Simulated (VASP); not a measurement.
A run of VASP 6.6.1:

Contents of INCAR:

```
SYSTEM = LiTeO3
  ALGO = Normal
  EDIFF = 1E-6
  ENCUT = 520
  GGA = PS
  ISIF = 2
  ISMEAR = -1
  LASPH = .TRUE.
  LCHARG = .TRUE.
  LELF = .TRUE.
  LREAL = .FALSE.
  LVHAR = .TRUE.
  LWAVE = .FALSE.
  NBANDS = 22
  NELM = 60
  PREC = Accurate
  SIGMA = 0.05
```

Contents of KPOINTS:

```
k-points
0
G
  5 5 5
  0 0 0
```

File POSCAR:

```
LiTeO3
1.0
    3.9952994695      0.0000000000      0.0000000000
    0.0000000000      3.9952994695      0.0000000000
    0.0000000000      0.0000000000      3.9952994695
Li Te O
1 1 3
Direct
    0.0000000000      0.0000000000      0.0000000000
    0.5000000000      0.5000000000      0.5000000000
    0.5000000000      0.5000000000      0.0000000000
    0.0000000000      0.5000000000      0.5000000000
    0.5000000000      0.0000000000      0.5000000000
```

Potentials or basis: VASP PAW PBE potentials, release 64 (Li_sv, Te, O).

Command:

```bash
$ cat potpaw_PBE.64/Li_sv/POTCAR potpaw_PBE.64/Te/POTCAR potpaw_PBE.64/O/POTCAR > POTCAR
$ mpirun -np 1 vasp_std > vasp.out
```

Hardware: 1 thread of Intel(R) Xeon(R) Platinum 8259CL CPU @ 2.50GHz (Skylake/Cascade Lake), with other jobs on the host.

Estimate the wall time of this run.

It took 23 s on 1 thread of Intel(R) Xeon(R) Platinum 8259CL CPU @ 2.50GHz (Skylake/Cascade Lake), on a shared host, peak memory 0.17 GiB. Counts: scf iterations 14, k points 10.
